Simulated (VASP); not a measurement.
# BaGaGeH (P3m1) in VASP: single point with r2SCAN

Aim: the single point of BaGaGeH with r2SCAN.

Everything below comes from runs of VASP 6.6.1. Logs are shortened: lines on timing, memory, paths and dates and some standing lists are left out, and cuts for length are marked.

**1. The cell of the first run**

The structure is trigonal, space group P3m1 (No. 156). The conventional cell has a = 4.422 Å, b = 4.422 Å, c = 5.309 Å, α = 90.00°, β = 90.00°, γ = 120.00°. Ba (site symmetry 3m) has 3 H at 2.64 Å and 3 Ge at 3.48 Å and 3 Ga at 3.50 Å within 3.6 Å. Within 2.3 Å of Ga (site symmetry 3m) lie 1 H at 1.72 Å. Ge (site symmetry 3m) has 3 Ga at 2.61 Å and 3 H at 3.42 Å and 3 Ba at 3.48 Å within 3.5 Å. Within 2.3 Å of H (site symmetry 3m) lie 1 Ga at 1.72 Å.

**2. Single point, r2SCAN**

Contents of POSCAR:

```
BaGaGeH
1.0
    2.2112335279      3.8299688177      0.0000000000
   -2.2112335279      3.8299688177      0.0000000000
    0.0000000000      0.0000000000      5.3092530000
Ba Ga Ge H
1 1 1 1
Direct
    0.0000000000      0.0000000000     -0.0001011451
    0.6666666667      0.6666666667      0.5480697857
    0.3333333333      0.3333333333      0.4443015771
    0.6666666667      0.6666666667      0.8726297824
```

Contents of INCAR.step1:

```
PREC     = Accurate       # precision mode
ENCUT    = 550            # plane-wave cutoff, eV
ISMEAR   = -1             # smearing method
SIGMA    = 0.1            # smearing width, eV
LREAL    = F              # projectors in reciprocal space
LASPH    = T              # aspherical terms in the spheres
NELM     = 120            # most SCF steps
NBANDS   = 27             # bands
GGA      = PE             # functional
ALGO     = Normal         # electronic algorithm
EDIFF    = 1E-5           # SCF threshold, eV
LWAVE    = T              # write WAVECAR
LCHARG   = F              # write CHGCAR
GGA_COMPAT= F
```

Contents of INCAR.step2:

```
PREC     = Accurate       # precision mode
ENCUT    = 550            # plane-wave cutoff, eV
EDIFF    = 1E-6           # SCF threshold, eV
ISMEAR   = -1             # smearing method
SIGMA    = 0.1            # smearing width, eV
LREAL    = F              # projectors in reciprocal space
LASPH    = T              # aspherical terms in the spheres
NELM     = 120            # most SCF steps
ALGO     = Normal         # electronic algorithm
ISIF     = 2              # what is computed and relaxed
LWAVE    = F              # write WAVECAR
LCHARG   = F              # write CHGCAR
METAGGA  = R2SCAN         # meta-GGA
LMIXTAU  = T            
NBANDS   = 27             # bands
ISTART   = 1            
GGA_COMPAT= F
```

Contents of KPOINTS:

```
Automatic mesh
0
Gamma
  6 6 6
```

Potentials or basis: VASP PAW PBE potentials, release 64 (Ba_sv, Ga_d, Ge_d, H).

Launch:

```console
$ cat potpaw_PBE.64/Ba_sv/POTCAR potpaw_PBE.64/Ga_d/POTCAR potpaw_PBE.64/Ge_d/POTCAR potpaw_PBE.64/H/POTCAR > POTCAR
$ cp INCAR.step1 INCAR
$ mpirun -np 1 vasp_std > vasp.out
$ cp INCAR.step2 INCAR
$ mpirun -np 1 vasp_std > vasp.out
```

OUTCAR:

```text
PREC = Accurate
   ENCUT = 550
   EDIFF = 1E-6
   ISMEAR = -1
   LREAL = F
   LASPH = T
   NELM = 120
   ISIF = 2
   METAGGA = R2SCAN
   ISTART = 1

 ion  position               nearest neighbor table
   1  0.000  0.000  1.000-   4 2.64   4 2.64   4 2.64   3 3.48   3 3.48   3 3.48   2 3.50   2 3.50
                             2 3.50
   2  0.667  0.667  0.548-   4 1.72   3 2.61   3 2.61   3 2.61   1 3.50   1 3.50   1 3.50
   3  0.333  0.333  0.444-   2 2.61   2 2.61   2 2.61   1 3.48   1 3.48   1 3.48
   4  0.667  0.667  0.873-   2 1.72   1 2.64   1 2.64   1 2.64

  LATTYP: Found a hexagonal cell.
 ALAT       =     4.4224670558
 C/A-ratio  =     1.2005183833

  Lattice vectors:

 A1 = (   2.2112335279,  -3.8299688177,   0.0000000000)
 A2 = (   2.2112335279,   3.8299688177,   0.0000000000)
 A3 = (   0.0000000000,   0.0000000000,   5.3092530000)

Analysis of symmetry for initial positions (statically):
=====================================================================
 Subroutine PRICEL returns:
 Original cell was already a primitive cell.

 Routine SETGRP: Setting up the symmetry group for a
 hexagonal supercell.

 Subroutine GETGRP returns: Found  6 space group operations
 (whereof  6 operations were pure point group operations)
 out of a pool of 24 trial point group operations.

The static configuration has the point symmetry C_3v.

Analysis of symmetry for dynamics (positions and initial velocities):
=====================================================================
 Subroutine PRICEL returns:
 Original cell was already a primitive cell.

 Routine SETGRP: Setting up the symmetry group for a
 hexagonal supercell.

 Subroutine GETGRP returns: Found  6 space group operations
 (whereof  6 operations were pure point group operations)
 out of a pool of 24 trial point group operations.

The dynamic configuration has the point symmetry C_3v.

 Subroutine INISYM returns: Found  6 space group operations
 (whereof  6 operations are pure point group operations),
 and found     1 'primitive' translations

----------------------------------------------------------------------------------------

                                     Primitive cell

  volume of cell :      89.9277

  direct lattice vectors                    reciprocal lattice vectors
     2.211233528  3.829968818  0.000000000     0.226118134  0.130549366  0.000000000
    -2.211233528  3.829968818  0.000000000    -0.226118134  0.130549366  0.000000000
     0.000000000  0.000000000  5.309253000     0.000000000  0.000000000  0.188350414

  length of vectors
     4.422467056  4.422467056  5.309253000     0.261098732  0.261098732  0.188350414

  position of ions in fractional coordinates (direct lattice)
     0.000000000  0.000000000  0.999898855
     0.666666667  0.666666667  0.548069786
     0.333333333  0.333333333  0.444301577
     0.666666667  0.666666667  0.872629782

  ion indices of the primitive-cell ions
   primitive index   ion index
                 1           1
                 2           2
                 3           3
                 4           4

----------------------------------------------------------------------------------------

 KPOINTS: Automatic mesh

Automatic generation of k-mesh.
 Grid dimensions read from file:
 generate k-points for:    6    6    6

 Generating k-lattice:

  Cartesian coordinates                     Fractional coordinates (reciprocal lattice)
     0.037686356  0.021758228  0.000000000     0.166666667  0.000000000  0.000000000
    -0.037686356  0.021758228  0.000000000     0.000000000  0.166666667  0.000000000
     0.000000000  0.000000000  0.031391736     0.000000000  0.000000000  0.166666667

  Length of vectors
     0.043516455  0.043516455  0.031391736

  Shift w.r.t. Gamma in fractional coordinates (k-lattice)
     0.000000000  0.000000000  0.000000000

 Subroutine IBZKPT returns following result:
 ===========================================

 Found     34 irreducible k-points:

 Following reciprocal coordinates:
            Coordinates               Weight
  0.000000  0.000000  0.000000      1.000000
  0.166667  0.000000  0.000000      6.000000
  0.333333  0.000000  0.000000      6.000000
  0.500000  0.000000  0.000000      3.000000
  0.333333  0.166667  0.000000      6.000000
  0.500000  0.166667  0.000000     12.000000
[... 16 lines left out ...]
  0.500000  0.000000  0.333333      6.000000
  0.333333  0.166667  0.333333     12.000000
 [... further k-points ...]
   k-points           NKPTS =     34   k-points in BZ     NKDIM =     34   number of bands    NBANDS=     27
   number of dos      NEDOS =    301   number of ions     NIONS =      4
   total plane-waves  NPLWV =  54432
   dimension x,y,z NGX =    36 NGY =   36 NGZ =   42
   dimension x,y,z NGXF=    72 NGYF=   72 NGZF=   84
   ions per type =               1   1   1   1
   NGX,Y,Z   is equivalent  to a cutoff of  13.53, 13.53, 13.15 a.u.
   NGXF,Y,Z  is equivalent  to a cutoff of  27.07, 27.07, 26.30 a.u.
 SYSTEM =  unknown system
   PREC   = accura    normal or accurate (medium, high low for compatibility)
   ISTART =      1    job   : 0-new  1-cont  2-samecut
   ICHARG =      0    charge: 1-file 2-atom 10-const
   ISPIN  =      1    spin polarized calculation?
   LNONCOLLINEAR =      F non collinear calculations
   LSORBIT =      F    spin-orbit coupling
   LASPH  =      T    aspherical Exc in radial PAW
   ENCUT  =  550.0 eV  40.42 Ry    6.36 a.u.   8.46  8.46 10.15*2*pi/ulx,y,z
   NELM   =    120;   NELMIN=  2; NELMDL=  0     # of ELM steps
   EDIFF  = 0.1E-05   stopping-criterion for ELM
   LREAL  =      F    real-space projection
   EDIFFG = 0.1E-04   stopping-criterion for IOM
   NSW    =      0    number of steps for IOM
   IBRION =     -1    ionic relax: 0-MD 1-quasi-New 2-CG
   NFREE  =      0    steps in history (QN), initial steepest desc. (CG)
   ISIF   =      2    stress and relaxation
   ISYM   =      2    0-nonsym 1-usesym 2-fastsym
   POTIM  = 0.5000    time-step for ionic-motion
   TEBEG  =    0.0;   TEEND  =   0.0 temperature during run
   PSTRESS=    0.0 pullay stress
   NELECT =      38.0000    total number of electrons
   NUPDOWN=      -1.0000    fix difference up-down
   EMIN   =  10.00;   EMAX   =-10.00  energy-range for DOS
   EFERMI =   0.00;   METHOD = LEGACY
   ISMEAR =    -1;   SIGMA  =   0.10  broadening in eV -4-tet -1-fermi 0-gaus
   EFERMI_NEDOS =   21; number of points for ismear=-14 and -15
   IALGO  =     38    algorithm
   IMIX   =      4    mixing-type and parameters
     AMIX     =   0.40;   BMIX     =  1.00
     AMIX_MAG =   1.60;   BMIX_MAG =  1.00
  volume/ion in A,a.u.               =      22.48       151.72
  Fermi-wavevector in a.u.,A,eV,Ry     =   1.228490  2.321509 20.533743  1.509188
  Thomas-Fermi vector in A             =   2.363413
   LORBIT       =      0    0 simple, 1 ext, 2 COOP (PROOUT), +10 PAW based schemes
   METAGGA = R2SCAN    functional components
   LHFCALC =     F    Hartree Fock is set to
   AEXX    =    0.0000 exact exchange contribution
   IVDW    =     0    specifies the selected vdW correction
   LEPSILON=     F    determine dielectric tensor
   LRPA    =     F    only Hartree local field effects (RPA)
 non-spin polarized calculation
  energy-cutoff  :      550.00
  volume of cell :       89.93
 maximum number of plane-waves:      2672
 NGX is ok and might be reduce to    36
   NGX = 17   NGY = 17   NGZ = 21

 number of electron      38.0000008 magnetization

 Free energy of the ion-electron system (eV)
  ---------------------------------------------------
  ext. energy  EPLUGINS =         0.00000000
  ---------------------------------------------------
  free energy    TOTEN  =       -57.53121446 eV

  energy without entropy =      -57.52736200  energy(sigma->0) =      -57.52928823

 E-fermi :   3.3790     XC(G=0): -10.0984

 val. band max:        3.1845723392   @ k =   0.0000   0.0000   0.5000
 cond. band min:       3.3878748811   @ k =   0.0000   0.0000   0.5000
 fundamental gap:      0.2033025419
 Fermi energy:         3.3790263344

 k-point     1 :       0.0000    0.0000    0.0000
  band No.  band energies     occupation
      1     -25.4348      2.00000
      2     -21.0582      2.00000
      3     -21.0582      2.00000
      4     -20.9959      2.00000
      5     -20.9959      2.00000
      6     -20.9809      2.00000
[... 19 lines left out ...]
     26       7.7911      0.00000
     27       7.7912      0.00000

 k-point     2 :       0.1667    0.0000    0.0000
  band No.  band energies     occupation
      1     -25.4254      2.00000
      2     -21.0584      2.00000
      3     -21.0576      2.00000
      4     -20.9962      2.00000
      5     -20.9960      2.00000
      6     -20.9805      2.00000
[... 19 lines left out ...]
     26       8.5636      0.00000
     27       8.8434      0.00000

 k-point     3 :       0.3333    0.0000    0.0000
  band No.  band energies     occupation
      1     -25.4063      2.00000
      2     -21.0587      2.00000
      3     -21.0565      2.00000
      4     -20.9967      2.00000
      5     -20.9960      2.00000
      6     -20.9797      2.00000
[... 19 lines left out ...]
     26      10.1870      0.00000
     27      10.9087      0.00000

 k-point     4 :       0.5000    0.0000    0.0000
  band No.  band energies     occupation
      1     -25.3967      2.00000
      2     -21.0589      2.00000
      3     -21.0560      2.00000
      4     -20.9969      2.00000
      5     -20.9961      2.00000
      6     -20.9794      2.00000
[... 19 lines left out ...]
     26      11.1295      0.00000
     27      11.7440      0.00000

 k-point     5 :       0.3333    0.1667    0.0000
  band No.  band energies     occupation
      1     -25.4111      2.00000
      2     -21.0585      2.00000
      3     -21.0570      2.00000
      4     -20.9965      2.00000
      5     -20.9961      2.00000
      6     -20.9799      2.00000
[... 19 lines left out ...]
     26       8.6851      0.00000
     27      10.4233      0.00000

 k-point     6 :       0.5000    0.1667    0.0000
  band No.  band energies     occupation
      1     -25.3967      2.00000
      2     -21.0584      2.00000
      3     -21.0565      2.00000
      4     -20.9968      2.00000
      5     -20.9962      2.00000
      6     -20.9794      2.00000
[... 444 lines left out ...]
      1     -25.4050      2.00000
      2     -21.0588      2.00000
      3     -21.0565      2.00000
      4     -20.9964      2.00000
      5     -20.9961      2.00000
      6     -20.9796      2.00000
[... 19 lines left out ...]
     26      10.1139      0.00000
     27      10.8571      0.00000

 k-point    22 :       0.3333    0.3333    0.3333
  band No.  band energies     occupation
      1     -25.4050      2.00000
      2     -21.0588      2.00000
      3     -21.0565      2.00000
      4     -20.9964      2.00000
      5     -20.9961      2.00000
      6     -20.9796      2.00000
[... 19 lines left out ...]
     26       9.6525      0.00000
     27       9.7169      0.00000

 k-point    23 :       0.5000    0.0000    0.3333
  band No.  band energies     occupation
      1     -25.3955      2.00000
      2     -21.0590      2.00000
      3     -21.0560      2.00000
      4     -20.9965      2.00000
      5     -20.9961      2.00000
      6     -20.9792      2.00000
[... 19 lines left out ...]
     26      10.0982      0.00000
     27      10.4608      0.00000

 k-point    24 :       0.3333    0.1667    0.3333
  band No.  band energies     occupation
      1     -25.4097      2.00000
      2     -21.0585      2.00000
      3     -21.0570      2.00000
      4     -20.9964      2.00000
      5     -20.9960      2.00000
      6     -20.9798      2.00000
[... 19 lines left out ...]
     26       9.1067      0.00000
     27      10.6294      0.00000

 [... further k-points ...]

------------------------ aborting loop because EDIFF is reached ----------------------------------------

  FORCE on cell =-STRESS in cart. coord.  units (eV):
  Direction    XX          YY          ZZ          XY          YZ          ZX
  --------------------------------------------------------------------------------------
  -------------------------------------------------------------------------------------
  Total       -1.3959757     -1.3959757     -0.7988524      0.0000000      0.0000000      0.0000000
  in kB      -24.8711111    -24.8711111    -14.2325868      0.0000000      0.0000000      0.0000000
  external PRESSURE =     -21.3249363 kB  Pullay stress =       0.0000000 kB

 VOLUME and BASIS-vectors are now :
 -----------------------------------------------------------------------------
  energy-cutoff  :      550.00
  volume of cell :       89.93
      direct lattice vectors                 reciprocal lattice vectors
     2.211233528  3.829968818  0.000000000     0.226118134  0.130549366  0.000000000
    -2.211233528  3.829968818  0.000000000    -0.226118134  0.130549366  0.000000000
     0.000000000  0.000000000  5.309253000     0.000000000  0.000000000  0.188350414

 POSITION                                       TOTAL-FORCE (eV/Angst)
 -----------------------------------------------------------------------------------
      0.00000      0.00000      5.30872        -0.000000     -0.000000     -0.006321
      0.00000      5.10663      2.90984        -0.000000      0.000000     -0.026251
      0.00000      2.55331      2.35891         0.000000     -0.000000      0.028802
      0.00000      5.10663      4.63301        -0.000000      0.000000      0.003771
 -----------------------------------------------------------------------------------
    total drift:                                0.000000      0.000001      0.002889

  FREE ENERGIE OF THE ION-ELECTRON SYSTEM (eV)
  ---------------------------------------------------
  free  energy   TOTEN  =       -57.5312144638 eV

  energy  without entropy=      -57.5273620029  energy(sigma->0) =      -57.52928823
```

Wall time 5.4 min (1 thread of Intel Xeon 8481C, shared host); peak memory 0.31 GiB.

Results:

```
Free energy            : -57.5312 eV
Pressure               : -2.1 GPa
Largest force          : 0.029 eV/Å
Band gap on the k mesh : 0.20 eV
```

Forces on the atoms (eV/Å):
```
Ba   0.000  0.000 -0.006
Ga   0.000  0.000 -0.026
Ge   0.000  0.000  0.029
H    0.000  0.000  0.004
```

Levels at points of the mesh, in eV from the valence-band top:
```tsv
k point	band 17	band 18	band 19	band 20	band 21	band 22
(0.00, 0.00, 0.00)	-1.09	-0.44	-0.44	0.54	3.68	3.68
(0.50, 0.00, 0.00)	-3.34	-1.28	-0.47	0.77	2.06	3.36
(0.00, 0.00, 0.50)	-0.01	-0.01	0.00	0.20	2.05	2.05
(0.50, 0.00, 0.50)	-3.65	-1.74	-0.98	1.85	3.70	4.03
```

Caveat: the PAW data sets were made with another functional, which shifts forces and pressure a little; spin-orbit coupling is left out, which moves the levels of the heavy elements.
